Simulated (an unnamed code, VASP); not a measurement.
One calculation of Cu2Rh, two programs

The input INCAR:

```
PREC = Accurate
ENCUT = 520
EDIFF = 1E-7
ISMEAR = 0
SIGMA = 0.1
LREAL = F
LASPH = T
NELM = 80
ALGO = Normal
ISIF = 2
LWAVE = F
LCHARG = F
GGA = PE
NBANDS = 26
```

The input KPOINTS:

```
regular mesh
0
Gamma
  8 8 8
```

Contents of POSCAR:

```
Cu2Rh
1.0
   -1.8334336997      1.8334336997      3.0070197954
    1.8334336997     -1.8334336997      3.0070197954
    1.8334336997      1.8334336997     -3.0070197954
Cu Rh
2 1
Direct
    0.5930000000      0.5930000000      0.0000000000
    0.4070000000      0.4070000000      0.0000000000
    0.0000000000      0.0000000000      0.0000000000
```

Input for the unnamed code:

```yaml
crystal:
  lattice:
    - [-1.8334336997, 1.8334336997, 3.0070197954]
    - [1.8334336997, -1.8334336997, 3.0070197954]
    - [1.8334336997, 1.8334336997, -3.0070197954]
  atoms:
    - { symbol: Cu, position: [0.593, 0.593, 0.0] }
    - { symbol: Cu, position: [0.407, 0.407, 0.0] }
    - { symbol: Rh, position: [0.0, 0.0, 0.0] }
basis:
  ecutwfc: 420
kpoints:
  mp_grid: { grid: [8, 8, 8] }
hamiltonian:
  xc: pbe
scf:
  occupations: { method: gaussian, width: 0.1 }
  lower_state_search: "off"
output:
  forces: true
  stress: true
  eigenvalues: true
```

Alike in both runs: task single point; functional PBE; k mesh 8 × 8 × 8; occupations gaussian, width 0.1 eV; no spin polarisation.

|  | VASP | unnamed code |
| --- | --- | --- |
| version | VASP 6.6.1 | unnamed code |
| potentials or method | VASP PAW PBE potentials, release 64 (Cu, Rh_pv) | scalar-relativistic, plane waves, PAW |
| plane-wave cutoff (eV) | 520 | 420 |
| valence electrons in the cell | 37 | 55 |

|  | VASP | unnamed code | unnamed code less VASP |
| --- | --- | --- | --- |
| gap on the k mesh at the Fermi level (eV) | none | none | - |
| rms of the force components (eV/Å) | 18.256 | 100.548 | +82.2920 |

Atom by atom the forces differ by 82.292 eV/Å (rms over components). A gap of «none» marks a metal or a gap that the smearing closes. With one functional, cell and mesh, what is left measures potentials, basis and numerics. The two sets of potentials don't hold the same shells in valence.

Caveats: forces of over 1 eV/Å show positions far from the minimum, so gaps and moduli don't describe the material at rest.

Cost of the runs:

|  | unnamed code | VASP |
| --- | --- | --- |
| wall time | 6.7 s | not given |
| run on | 1 thread | 1 core |
| processor | Intel Xeon Platinum 8259CL (Skylake/Cascade Lake) | Intel Xeon Platinum 8559C (Emerald Rapids) |
| launch command | `dft run input.yaml --threads 1 --pin off --max-ram 2560MiB --backend cpu --events-out ev --progress --plain --runs-dir out` | `mpirun -np 1 vasp_std > vasp.out` |

Each time is that of a single run on a shared host, so it is rough. A time includes anything else that the run computed. The unnamed code was a development build.
